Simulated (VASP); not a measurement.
Computed with PBEsol GGA, VASP's PBE PAW potentials (set 64) (plane waves; VASP).

Gaps are without spin-orbit coupling.

```json
{
  "volume_per_atom": "9.47 Å^3/atom",
  "band gap (over mesh and band path)": "3.04 eV",
  "smallest direct gap (over mesh and band path)": "3.13 eV"
}
```

Question: Which relaxed crystal gives these values?
A) Mg2ZnP2, P3m1 (156)
B) Mg2ZnO3, P-3m1 (164)
C) ZrO2, P2_1/c (14)
D) RuSi, P2_13 (198)

Answer: B, Mg2ZnO3, P-3m1 (164)
